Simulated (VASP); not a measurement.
# Si6As (I4/mmm) in VASP: relaxation of cell and atoms with PBE

Aim: the relaxation of cell and atoms of Si6As with PBE.

All numbers are computed with VASP 6.6.1; they aren't measurements. Logs are shortened: lines on timing, memory, paths and dates and some standing lists are left out, and cuts for length are marked.

### Step 1. The cell of the first run

The structure is tetragonal, space group I4/mmm (No. 139). The conventional cell has a = 6.732 Å, b = 6.732 Å, c = 5.813 Å, α = 90.00°, β = 90.00°, γ = 90.00°. Si (site symmetry -4m2) has 6 Si at 2.38 to 2.91 Å within 3.1 Å. Within 3.1 Å of Si (site symmetry 2/m) lie 4 Si at 2.38 to 2.91 Å and 2 As at 2.79 Å. Within 3.7 Å of As (site symmetry 4/mmm) lie 16 Si at 2.79 to 3.67 Å.

The cell was generated, and may not be a known phase.

### Step 2. Relaxation of cell and atoms, PBE

Contents of INCAR:

```
PREC = Accurate ; ENCUT = 500
EDIFF = 1E-7 ; ISMEAR = 0
SIGMA = 0.2 ; LREAL = F
LASPH = T ; NELM = 120
ALGO = Normal ; ISIF = 3
LWAVE = F ; LCHARG = F
GGA = PE ; IBRION = 2
NSW = 36 ; EDIFFG = -0.08
GGA_COMPAT = F ; NELMIN = 4
```

Contents of KPOINTS:

```
regular mesh
0
Gamma
  4 4 4
```

Contents of POSCAR:

```
Si6As
1.0
   -3.3658588100      3.3658588100      2.9066984400
    3.3658588100     -3.3658588100      2.9066984400
    3.3658588100      3.3658588100     -2.9066984400
Si As
6 1
Direct
    0.7500000000      0.2500000000      0.5000000000
    0.2500000000      0.7500000000      0.5000000000
    0.5000000000      0.5000000000      0.5000000000
    0.0000000000      0.0000000000      0.5000000000
    0.5000000000      0.0000000000      0.0000000000
    0.0000000000      0.5000000000      0.0000000000
    0.0000000000      0.0000000000      0.0000000000
```

Potentials or basis: VASP PAW PBE potentials, release 64 (Si, As).

Command:

```bash
cat potpaw_PBE.64/Si/POTCAR potpaw_PBE.64/As/POTCAR > POTCAR
mpirun -np 1 vasp_std > vasp.out
```

OUTCAR:

```text
PREC = Accurate
   ENCUT = 500
   EDIFF = 1E-7
   ISMEAR = 0
   LREAL = F
   LASPH = T
   NELM = 120
   ISIF = 3
   GGA = PE
   IBRION = 2
   NSW = 36
   EDIFFG = -0.08
   NELMIN = 4

 ion  position               nearest neighbor table
   1  0.750  0.250  0.500-   3 2.38   4 2.38   6 2.38   5 2.38   2 2.91   2 2.91
   2  0.250  0.750  0.500-   3 2.38   4 2.38   5 2.38   6 2.38   1 2.91   1 2.91
   3  0.500  0.500  0.500-   1 2.38   2 2.38   7 2.79   7 2.79   4 2.91   4 2.91
   4  0.000  0.000  0.500-   1 2.38   2 2.38   7 2.79   7 2.79   3 2.91   3 2.91
   5  0.500  0.000  0.000-   1 2.38   2 2.38   7 2.79   7 2.79   6 2.91   6 2.91
   6  0.000  0.500  0.000-   2 2.38   1 2.38   7 2.79   7 2.79   5 2.91   5 2.91
   7  0.000  0.000  0.000-   3 2.79   4 2.79   5 2.79   6 2.79   4 2.79   6 2.79   5 2.79   3 2.79

  LATTYP: Found a body centered tetragonal cell.
 ALAT       =     6.7317176200
 C/A-ratio  =     0.8635829974

  Lattice vectors:

 A1 = (  -3.3658588100,   3.3658588100,   2.9066984400)
 A2 = (   3.3658588100,  -3.3658588100,   2.9066984400)
 A3 = (   3.3658588100,   3.3658588100,  -2.9066984400)

Analysis of symmetry for initial positions (statically):
=====================================================================
 Subroutine PRICEL returns:
 Original cell was already a primitive cell.

 Routine SETGRP: Setting up the symmetry group for a
 body centered tetragonal supercell.

 Subroutine GETGRP returns: Found 16 space group operations
 (whereof 16 operations were pure point group operations)
 out of a pool of 16 trial point group operations.

The static configuration has the point symmetry D_4h.

Analysis of symmetry for dynamics (positions and initial velocities):
=====================================================================
 Subroutine PRICEL returns:
 Original cell was already a primitive cell.

 Routine SETGRP: Setting up the symmetry group for a
 body centered tetragonal supercell.

 Subroutine GETGRP returns: Found 16 space group operations
 (whereof 16 operations were pure point group operations)
 out of a pool of 16 trial point group operations.

The dynamic configuration has the point symmetry D_4h.

 Subroutine INISYM returns: Found 16 space group operations
 (whereof 16 operations are pure point group operations),
 and found     1 'primitive' translations

----------------------------------------------------------------------------------------

                                     Primitive cell

  volume of cell :     131.7200

  direct lattice vectors                    reciprocal lattice vectors
    -3.365858810  3.365858810  2.906698440     0.000000000  0.148550497  0.172016468
     3.365858810 -3.365858810  2.906698440     0.148550497  0.000000000  0.172016468
     3.365858810  3.365858810 -2.906698440     0.148550497  0.148550497  0.000000000

  length of vectors
     5.577356621  5.577356621  5.577356621     0.227281578  0.227281578  0.210082128

  position of ions in fractional coordinates (direct lattice)
     0.750000000  0.250000000  0.500000000
     0.250000000  0.750000000  0.500000000
     0.500000000  0.500000000  0.500000000
     0.000000000  0.000000000  0.500000000
     0.500000000  1.000000000  0.000000000
     1.000000000  0.500000000  0.000000000
     0.000000000  0.000000000  0.000000000

  ion indices of the primitive-cell ions
   primitive index   ion index
                 1           1
                 2           2
                 3           3
                 4           4
                 5           5
                 6           6
                 7           7

----------------------------------------------------------------------------------------

 KPOINTS: regular mesh

Automatic generation of k-mesh.
 Grid dimensions read from file:
 generate k-points for:    4    4    4

 Generating k-lattice:

  Cartesian coordinates                     Fractional coordinates (reciprocal lattice)
     0.000000000  0.037137624  0.043004117     0.250000000 -0.000000000  0.000000000
     0.037137624  0.000000000  0.043004117    -0.000000000  0.250000000  0.000000000
     0.037137624  0.037137624  0.000000000     0.000000000  0.000000000  0.250000000

  Length of vectors
     0.056820394  0.056820394  0.052520532

  Shift w.r.t. Gamma in fractional coordinates (k-lattice)
     0.000000000  0.000000000  0.000000000

 Subroutine IBZKPT returns following result:
 ===========================================

 Found     13 irreducible k-points:

 Following reciprocal coordinates:
            Coordinates               Weight
  0.000000  0.000000  0.000000      1.000000
  0.250000 -0.000000  0.000000      8.000000
  0.500000 -0.000000  0.000000      4.000000
  0.250000  0.250000  0.000000      8.000000
  0.500000  0.250000  0.000000     16.000000
 -0.250000  0.250000  0.000000      4.000000
  0.500000  0.500000  0.000000      2.000000
  0.250000  0.250000  0.250000      2.000000
 -0.250000  0.250000  0.250000      4.000000
  0.500000  0.500000  0.250000      4.000000
 -0.250000  0.500000  0.250000      8.000000
 -0.250000 -0.250000  0.250000      2.000000
  0.500000  0.500000  0.500000      1.000000
   k-points           NKPTS =     13   k-points in BZ     NKDIM =     13   number of bands    NBANDS=     18
   number of dos      NEDOS =    301   number of ions     NIONS =      7
   total plane-waves  NPLWV =  74088
   dimension x,y,z NGX =    42 NGY =   42 NGZ =   42
   dimension x,y,z NGXF=    84 NGYF=   84 NGZF=   84
   ions per type =               6   1
   NGX,Y,Z   is equivalent  to a cutoff of  12.52, 12.52, 12.52 a.u.
   NGXF,Y,Z  is equivalent  to a cutoff of  25.04, 25.04, 25.04 a.u.
 SYSTEM =  unknown system
   PREC   = accura    normal or accurate (medium, high low for compatibility)
   ISTART =      0    job   : 0-new  1-cont  2-samecut
   ICHARG =      2    charge: 1-file 2-atom 10-const
   ISPIN  =      1    spin polarized calculation?
   LNONCOLLINEAR =      F non collinear calculations
   LSORBIT =      F    spin-orbit coupling
   LASPH  =      T    aspherical Exc in radial PAW
   ENCUT  =  500.0 eV  36.75 Ry    6.06 a.u.  10.17 10.17 10.17*2*pi/ulx,y,z
   NELM   =    120;   NELMIN=  4; NELMDL= -5     # of ELM steps
   EDIFF  = 0.1E-06   stopping-criterion for ELM
   LREAL  =      F    real-space projection
   EDIFFG = -.8E-01   stopping-criterion for IOM
   NSW    =     36    number of steps for IOM
   IBRION =      2    ionic relax: 0-MD 1-quasi-New 2-CG
   NFREE  =      1    steps in history (QN), initial steepest desc. (CG)
   ISIF   =      3    stress and relaxation
   ISYM   =      2    0-nonsym 1-usesym 2-fastsym
   POTIM  = 0.5000    time-step for ionic-motion
   TEBEG  =    0.0;   TEEND  =   0.0 temperature during run
   PSTRESS=    0.0 pullay stress
   NELECT =      29.0000    total number of electrons
   NUPDOWN=      -1.0000    fix difference up-down
   EMIN   =  10.00;   EMAX   =-10.00  energy-range for DOS
   EFERMI =   0.00;   METHOD = LEGACY
   ISMEAR =     0;   SIGMA  =   0.20  broadening in eV -4-tet -1-fermi 0-gaus
   EFERMI_NEDOS =   21; number of points for ismear=-14 and -15
   IALGO  =     38    algorithm
   IMIX   =      4    mixing-type and parameters
     AMIX     =   0.40;   BMIX     =  1.00
     AMIX_MAG =   1.60;   BMIX_MAG =  1.00
  volume/ion in A,a.u.               =      18.82       126.98
  Fermi-wavevector in a.u.,A,eV,Ry     =   0.988531  1.868053 13.295522  0.977193
  Thomas-Fermi vector in A             =   2.120064
   LORBIT       =      0    0 simple, 1 ext, 2 COOP (PROOUT), +10 PAW based schemes
   GGA     = PE    functional components
   LHFCALC =     F    Hartree Fock is set to
   AEXX    =    0.0000 exact exchange contribution
   IVDW    =     0    specifies the selected vdW correction
   LEPSILON=     F    determine dielectric tensor
   LRPA    =     F    only Hartree local field effects (RPA)
 conjugate gradient relaxation of ions
 non-spin polarized calculation
 Gauss-broadening in eV      SIGMA  =   0.20
  energy-cutoff  :      500.00
  volume of cell :      131.72
 maximum number of plane-waves:      3394
 NGX is ok and might be reduce to    42
   NGX = 21   NGY = 21   NGZ = 21

--------------------------------------- Ionic step        1  -------------------------------------------

 number of electron      29.0000001 magnetization

 Free energy of the ion-electron system (eV)
  ---------------------------------------------------
  ext. energy  EPLUGINS =         0.00000000
  ---------------------------------------------------
  free energy    TOTEN  =       -33.30285037 eV

  energy without entropy =      -33.24025247  energy(sigma->0) =      -33.27155142

------------------------ aborting loop because EDIFF is reached ----------------------------------------

  FORCE on cell =-STRESS in cart. coord.  units (eV):
  Direction    XX          YY          ZZ          XY          YZ          ZX
  --------------------------------------------------------------------------------------
  -------------------------------------------------------------------------------------
  Total        3.7163538      3.7163538    -13.0258226      0.0000000      0.0000000      0.0000000
  in kB       45.2038976     45.2038976   -158.4396901      0.0000000      0.0000000      0.0000000
  external PRESSURE =     -22.6772983 kB  Pullay stress =       0.0000000 kB
[... 104 lines left out ...]
  FREE ENERGIE OF THE ION-ELECTRON SYSTEM (eV)
  ---------------------------------------------------
  free  energy   TOTEN  =       -34.6520412025 eV

  energy  without entropy=      -34.5845154582  energy(sigma->0) =      -34.61827833

[... ionic steps 4 to 7 ...]

--------------------------------------- Ionic step        8  -------------------------------------------

 number of electron      29.0000003 magnetization

------------------------ aborting loop because EDIFF is reached ----------------------------------------

  FORCE on cell =-STRESS in cart. coord.  units (eV):
  Direction    XX          YY          ZZ          XY          YZ          ZX
  --------------------------------------------------------------------------------------
  -------------------------------------------------------------------------------------
  Total        1.1718799      1.1718799      1.2550232      0.0000000      0.0000000      0.0000000
  in kB       15.5523577     15.5523577     16.6557763      0.0000000      0.0000000      0.0000000
  external PRESSURE =      15.9201639 kB  Pullay stress =       0.0000000 kB
[... 67 lines left out ...]
  energy  without entropy=      -34.6957063832  energy(sigma->0) =      -34.71767520

--------------------------------------- Ionic step       10  -------------------------------------------

 number of electron      29.0000001 magnetization

 Free energy of the ion-electron system (eV)
  ---------------------------------------------------
  ext. energy  EPLUGINS =         0.00000000
  ---------------------------------------------------
  free energy    TOTEN  =       -34.74283866 eV

  energy without entropy =      -34.69778531  energy(sigma->0) =      -34.72031198

 E-fermi :   7.5004     XC(G=0): -10.3086

 val. band max:        7.1417627231   @ k =   0.5000   0.2500   0.0000
 cond. band min:       7.5045582451   @ k =  -0.2500   0.5000   0.2500
 fundamental gap:      0.3627955220
 Fermi energy:         7.5003801258

 k-point     1 :       0.0000    0.0000    0.0000
  band No.  band energies     occupation
      1      -6.1692      2.00000
      2      -2.3621      2.00000
      3      -1.4796      2.00000
      4       0.8077      2.00000
      5       0.8077      2.00000
      6       1.7394      2.00000
[... 10 lines left out ...]
     17       9.8398      0.00000
     18      10.6153      0.00000
[... 284 lines left out ...]
  FREE ENERGIE OF THE ION-ELECTRON SYSTEM (eV)
  ---------------------------------------------------
  free  energy   TOTEN  =       -34.7428386638 eV

  energy  without entropy=      -34.6977853056  energy(sigma->0) =      -34.72031198

 reached required accuracy - stopping structural energy minimisation
```

It took 5.4 min on 1 thread of Intel Xeon (Emerald Rapids), shared host; peak memory 0.27 GiB.

What came out:

```yaml
Free_energy: -34.7428 eV
Relaxed_volume: 17.53 Å³/atom
Relaxed_cell: a = 5.578 Å, b = 5.578 Å, c = 5.578 Å, α = 101.01°, β = 101.01°, γ = 128.17°
Space_group_after_relaxing_to_0.1_Å: I4/mmm (No. 139)
Energy_gained_by_relaxing: 205.7 meV/atom
Ionic_steps: 10
Pressure_after_relaxing: 0.1 GPa
Band_gap_on_the_k_mesh: zero (an odd number of electrons rules out a gap without spin polarisation)
```

Stress tensor (GPa, compression positive):
```
-0.10  0.00  0.00
 0.00 -0.10  0.00
 0.00  0.00  0.61
```

Step by step:
```
step  energy change (eV)  largest force (eV/Å)  pressure (GPa)  volume (Å³)
   1              0.0000                0.0000           -2.27       131.72
   2             -1.0743                0.0000           -2.36       126.12
   3             -1.3492                0.0000           -0.63       122.98
   4             -0.5966                0.0000            9.53       115.91
   5             -1.4097                0.0000            0.27       121.95
   6             -1.4252                0.0000            1.93       120.44
   7             -1.4315                0.0000            1.30       120.98
   8             -1.4303                0.0000            1.59       120.73
   9             -1.4368                0.0000           -0.66       123.91
  10             -1.4400                0.0000            0.14       122.73
```

Final structure:
```cif
data_structure
_symmetry_space_group_name_H-M 'P 1'
_symmetry_Int_Tables_number 1
_cell_length_a 5.5780
_cell_length_b 5.5780
_cell_length_c 5.5780
_cell_angle_alpha 101.013
_cell_angle_beta 101.013
_cell_angle_gamma 128.165
_cell_volume 122.73
loop_
_atom_site_label
_atom_site_type_symbol
_atom_site_fract_x
_atom_site_fract_y
_atom_site_fract_z
_atom_site_occupancy
Si1 Si 0.75000 0.25000 0.50000 1
Si2 Si 0.25000 0.75000 0.50000 1
Si3 Si 0.50000 0.50000 0.50000 1
Si4 Si 0.00000 0.00000 0.50000 1
Si5 Si 0.50000 0.00000 0.00000 1
Si6 Si 0.00000 0.50000 0.00000 1
As1 As 0.00000 0.00000 0.00000 1
```

Caveat: the highest band is partly filled, so the run has too few bands; an odd number of electrons without spin polarisation forces a metal; a magnetic or distorted state may lie lower.

The gap in the log of VASP goes by the Fermi energy; the results here count the filled bands.